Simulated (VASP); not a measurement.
A cell of CdSe (zinc blende) near equilibrium:

```
CdSe
1.0
    0.00000     3.03969     3.03969
    3.03969     0.00000     3.03969
    3.03969     3.03969     0.00000
Cd Se
1 1
Direct
  0.00000   0.00000   0.00000
  0.25000   0.25000   0.25000
```

Level of theory: PBEsol GGA, VASP's PBE PAW potentials (set 64) (plane waves; VASP 6.6.1).

```csv
run,ΔE (meV/atom),σxx,σyy,σzz,"largest shear component, with its sign (GPa)",gap (eV)
as it is,0.0,0.37,0.37,0.37,0.00,0.49
after one change,0.5,0.62,0.62,0.70,0.00,0.48
```
Stress is in GPa, positive when the cell is compressed; gaps are those on the k-mesh, and 0.00 means metallic.

Q: Which change was made?
A) uniaxial strain of -0.5 % along z
B) uniaxial strain of +4.0 % along y
C) biaxial strain of +0.5 % in the yz plane
D) isotropic strain of +2.0 %

A: A, uniaxial strain of -0.5 % along z

The compound is CdSe in the zinc blende structure, whereas wurtzite is the usual form.
